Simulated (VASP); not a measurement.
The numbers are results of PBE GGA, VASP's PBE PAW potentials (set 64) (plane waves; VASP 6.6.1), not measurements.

A VASP calculation is set up with these files.

INCAR:
```
SYSTEM = Pd(111) slab
PREC = Normal; ENCUT = 400; LREAL = .False.
LASPH = .True.
EDIFF = 1E-5; NELM = 100; NELMIN = 4
ALGO = Normal; LMAXMIX = 4
ISMEAR = 1; SIGMA = 0.1
GGA = PE
IBRION = 2; NSW = 50; ISIF = 2
EDIFFG = -0.03
LWAVE = .True.; LCHARG = .False.
DIPOL = 0.5 0.5 0.5
LDIPOL = .True.; IDIPOL = 3
```

### POSCAR
```
Pd(111) slab
1.0
  2.7882083655   0.0000000000   0.0000000000
 -1.3941046896   2.4146598363   0.0000000000
  0.0000000000   0.0000000000  26.5876578614
Pd
5
Cartesian
  1.3941054079   0.8048858072   8.7406925219
 -0.0000017320   1.6097740291  11.0172607263
  0.0000000000   0.0000000000  13.2938289307
  1.3941054079   0.8048858072  15.5703971351
 -0.0000017320   1.6097740291  17.8469653395
```

### KPOINTS
```
K-points
0
Gamma
 11 11 1
0 0 0
```

POTCAR, in this order: Pd (PBE.64 set). Program: vasp_std.

The resulting files:

**OUTCAR**
```
 ion  position               nearest neighbor table
   1  0.667  0.333  0.329-   2 2.79   2 2.79   2 2.79
   2  0.333  0.667  0.414-   1 2.79   3 2.79   1 2.79   3 2.79   3 2.79   1 2.79
   3  0.000  0.000  0.500-   2 2.79   4 2.79   4 2.79   2 2.79   4 2.79   2 2.79
   4  0.667  0.333  0.586-   5 2.79   3 2.79   5 2.79   3 2.79   3 2.79   5 2.79
   5  0.333  0.667  0.671-   4 2.79   4 2.79   4 2.79
  LATTYP: Found a hexagonal cell.
 ALAT       =     2.7882083655
 C/A-ratio  =     9.5357499785
 Subroutine PRICEL returns:
 Original cell was already a primitive cell.
 Subroutine GETGRP returns: Found 12 space group operations
The static configuration has the point symmetry D_3d.
The dynamic configuration has the point symmetry D_3d.
 Subroutine INISYM returns: Found 12 space group operations
 Subroutine IBZKPT returns following result:
 Found     16 irreducible k-points:

 Following reciprocal coordinates:
            Coordinates               Weight
  0.000000  0.000000  0.000000      1.000000
  0.090909 -0.000000  0.000000      6.000000
  0.181818  0.000000  0.000000      6.000000
  0.272727 -0.000000  0.000000      6.000000
  0.363636  0.000000  0.000000      6.000000
  0.454545 -0.000000  0.000000      6.000000
  0.090909  0.090909  0.000000      6.000000
  0.181818  0.090909  0.000000     12.000000
  0.272727  0.090909  0.000000     12.000000
  0.363636  0.090909  0.000000     12.000000
  0.454545  0.090909  0.000000      6.000000
  0.181818  0.181818  0.000000      6.000000
  0.272727  0.181818  0.000000     12.000000
  0.363636  0.181818  0.000000     12.000000
  0.272727  0.272727  0.000000      6.000000
  0.363636  0.272727  0.000000      6.000000
   k-points           NKPTS =     16   k-points in BZ     NKDIM =     16   number of bands    NBANDS=     30
   number of dos      NEDOS =    301   number of ions     NIONS =      5
   total plane-waves  NPLWV =  27440
   dimension x,y,z NGX =    14 NGY =   14 NGZ =  140
...
```

### OSZICAR
```
       N       E                     dE             d eps       ncg     rms          rms(c)
DAV:   1     0.284281874216E+03    0.28428E+03   -0.20424E+04   960   0.118E+03
DAV:   2    -0.129936203507E+02   -0.29728E+03   -0.28087E+03  1146   0.278E+02
DAV:   3    -0.256016959623E+02   -0.12608E+02   -0.11527E+02  1156   0.540E+01
DAV:   4    -0.261204035365E+02   -0.51871E+00   -0.47611E+00  1132   0.976E+00
DAV:   5    -0.261462054245E+02   -0.25802E-01   -0.24637E-01  1246   0.185E+00    0.141E+01
DAV:   6    -0.250449999891E+02    0.11012E+01   -0.44383E+00  1062   0.142E+01    0.711E+00
DAV:   7    -0.277512219321E+02   -0.27062E+01   -0.89305E+00  1076   0.328E+01    0.144E+01
DAV:   8    -0.249885797336E+02    0.27626E+01   -0.31219E+00  1116   0.206E+01    0.359E+00
DAV:   9    -0.254165725321E+02   -0.42799E+00   -0.37969E+00  1048   0.161E+01    0.610E+00
DAV:  10    -0.249926480553E+02    0.42392E+00   -0.40350E-01  1078   0.902E+00    0.267E+00
DAV:  11    -0.249301534649E+02    0.62495E-01   -0.34587E-01  1128   0.544E+00    0.136E+00
DAV:  12    -0.249249525309E+02    0.52009E-02   -0.92343E-02  1052   0.253E+00    0.611E-01
DAV:  13    -0.249228250873E+02    0.21274E-02   -0.32584E-03  1058   0.407E-01    0.384E-01
DAV:  14    -0.249217354609E+02    0.10896E-02   -0.10763E-03  1178   0.235E-01    0.256E-01
DAV:  15    -0.249213075329E+02    0.42793E-03   -0.26540E-03  1118   0.362E-01    0.103E-01
DAV:  16    -0.249212433202E+02    0.64213E-04   -0.43523E-04  1108   0.156E-01    0.524E-02
DAV:  17    -0.249212165149E+02    0.26805E-04   -0.69312E-05   998   0.493E-02    0.496E-02
DAV:  18    -0.249213293490E+02   -0.11283E-03   -0.10484E-04   896   0.680E-02    0.985E-03
DAV:  19    -0.249214301201E+02   -0.10077E-03   -0.10159E-05   640   0.216E-02    0.930E-03
DAV:  20    -0.249215057686E+02   -0.75649E-04   -0.12024E-05   650   0.215E-02    0.109E-02
DAV:  21    -0.249215352073E+02   -0.29439E-04   -0.46215E-06   632   0.119E-02    0.341E-03
DAV:  22    -0.249215485170E+02   -0.13310E-04   -0.86173E-07   600   0.570E-03    0.157E-03
DAV:  23    -0.249215604676E+02   -0.11951E-04   -0.10007E-06   566   0.473E-03    0.461E-03
DAV:  24    -0.249215660141E+02   -0.55465E-05   -0.40068E-07   600   0.478E-03
   1 F= -.24921566E+02 E0= -.24920526E+02  d E =-.249216E+02
       N       E                     dE             d eps       ncg     rms          rms(c)
DAV:   1    -0.249220594409E+02   -0.49897E-03   -0.33000E-01   960   0.285E+00    0.907E-02
DAV:   2    -0.249225276246E+02   -0.46818E-03   -0.48368E-03   960   0.466E-01    0.129E-01
DAV:   3    -0.249225565829E+02   -0.28958E-04   -0.20961E-03  1014   0.339E-01    0.166E-01
DAV:   4    -0.249224842540E+02    0.72329E-04   -0.53779E-04  1102   0.194E-01    0.101E-01
DAV:   5    -0.249224699470E+02    0.14307E-04   -0.60290E-04  1038   0.225E-01    0.972E-02
DAV:   6    -0.249224088169E+02    0.61130E-04   -0.25138E-04  1040   0.127E-01    0.210E-02
DAV:   7    -0.249224115900E+02   -0.27731E-05   -0.16570E-05   504   0.325E-02
   2 F= -.24922412E+02 E0= -.24921437E+02  d E =-.845576E-03
       N       E                     dE             d eps       ncg     rms          rms(c)
DAV:   1    -0.249223633530E+02    0.45464E-04   -0.24690E-01   960   0.246E+00    0.793E-02
DAV:   2    -0.249227248128E+02   -0.36146E-03   -0.37374E-03   960   0.409E-01    0.118E-01
DAV:   3    -0.249227242067E+02    0.60608E-06   -0.16543E-03  1014   0.300E-01    0.138E-01
DAV:   4    -0.249226810799E+02    0.43127E-04   -0.38990E-04  1110   0.164E-01    0.865E-02
DAV:   5    -0.249226717916E+02    0.92884E-05   -0.45756E-04  1022   0.196E-01    0.845E-02
DAV:   6    -0.249226244094E+02    0.47382E-04   -0.18623E-04  1008   0.110E-01    0.174E-02
DAV:   7    -0.249226270228E+02   -0.26135E-05   -0.11956E-05   498   0.277E-02
   3 F= -.24922627E+02 E0= -.24921711E+02  d E =-.106101E-02
```

**OUTCAR**
```
------------------------ aborting loop because EDIFF is reached ----------------------------------------
  FORCE on cell =-STRESS in cart. coord.  units (eV):
  Direction    XX          YY          ZZ          XY          YZ          ZX
  --------------------------------------------------------------------------------------
  Total       -2.3153083     -2.3153094     -0.4829679      0.0000005     -0.0000000      0.0000000
  in kB      -20.7232637    -20.7232733     -4.3228243      0.0000043     -0.0000000      0.0000000
  external PRESSURE =     -15.2564538 kB  Pullay stress =       0.0000000 kB
  volume of cell :      179.00
      direct lattice vectors                 reciprocal lattice vectors
     2.788208366  0.000000000  0.000000000     0.358653253  0.207068579  0.000000000
    -1.394104690  2.414659836  0.000000000     0.000000000  0.414137008  0.000000000
     0.000000000  0.000000000 26.587657861     0.000000000  0.000000000  0.037611436
 POSITION                                       TOTAL-FORCE (eV/Angst)
 -----------------------------------------------------------------------------------
      1.39411      0.80489      8.73749        -0.000000      0.000000      0.021574
     -0.00000      1.60977     11.02654         0.000000     -0.000000      0.006368
      0.00000      0.00000     13.29383         0.000000      0.000000      0.000000
      1.39411      0.80489     15.56112        -0.000000      0.000000     -0.006368
     -0.00000      1.60977     17.85017        -0.000000     -0.000000     -0.021574
 -----------------------------------------------------------------------------------
    total drift:                                0.000000      0.000000      0.000000
  FREE ENERGIE OF THE ION-ELECTRON SYSTEM (eV)
  ---------------------------------------------------
  free  energy   TOTEN  =       -24.9226270228 eV

  energy  without entropy=      -24.9198794230  energy(sigma->0) =      -24.92171116

 reached required accuracy - stopping structural energy minimisation
```
(Selected blocks of OUTCAR.)

### CONTCAR
```
Pd(111) slab
   1.00000000000000
     2.7882083655000001    0.0000000000000000    0.0000000000000000
    -1.3941046896000000    2.4146598362999998    0.0000000000000000
     0.0000000000000000    0.0000000000000000   26.5876578614000003
  Pd
     5
Direct
     0.6666669999999968    0.3333330000000032    0.3286294546564433
     0.3333330000000032    0.6666669999999968    0.4147239949858310
     0.0000000000000000    0.0000000000000000    0.5000000000000000
     0.6666669999999968    0.3333330000000032    0.5852760050141691
     0.3333330000000032    0.6666669999999968    0.6713705453435568
```

OUTCAR:
```
 val. band max:        0.9625702806   @ k =   0.2727   0.1818   0.0000

 cond. band min:       0.9828917578   @ k =   0.2727  -0.0000   0.0000


 Fermi energy:         0.9777602978

 k-point     1 :       0.0000    0.0000    0.0000
  band No.  band energies     occupation
      1      -5.5738      2.00000
      2      -4.7558      2.00000
      3      -4.0606      2.00000
      4      -3.8014      2.00000
      5      -3.7088      2.00000
      6      -1.7388      2.00000
      7      -1.6809      2.00000
      8      -1.6732      2.00000
      9      -1.6732      2.00000
     10      -1.5978      2.00000
     11      -1.5978      2.00000
     12      -1.4824      2.00000
     13      -1.4823      2.00000
     14      -1.2747      2.00000
     15      -1.2553      2.00000
     16      -1.2553      2.00000
     17      -1.2321      2.00000
     18      -1.2321      2.00000
     19      -0.1973      2.00000
     20      -0.1973      2.00000
     21      -0.0944      2.00000
     22      -0.0716      2.00000
     23      -0.0715      2.00000
     24       0.2706      2.00000
     25       0.2706      2.00000
     26       0.6903      2.00037
     27       0.6903      2.00037
     28       0.9171      1.84559
     29       0.9171      1.84558
     30       1.6850     -0.00000

 k-point     2 :       0.0909   -0.0000    0.0000
  band No.  band energies     occupation
      1      -5.3225      2.00000
      2      -4.5144      2.00000
      3      -3.8470      2.00000
      4      -3.5866      2.00000
      5      -3.4997      2.00000
      6      -1.9315      2.00000
      7      -1.8614      2.00000
      8      -1.8016      2.00000
      9      -1.5693      2.00000
     10      -1.5245      2.00000
     11      -1.5149      2.00000
     12      -1.4904      2.00000
     13      -1.4091      2.00000
     14      -1.3233      2.00000
     15      -1.2969      2.00000
     16      -1.2058      2.00000
     17      -1.1194      2.00000
     18      -1.0761      2.00000
...
```

The cell is a thin slab with vacuum, built from Pd (fcc): (111) face.
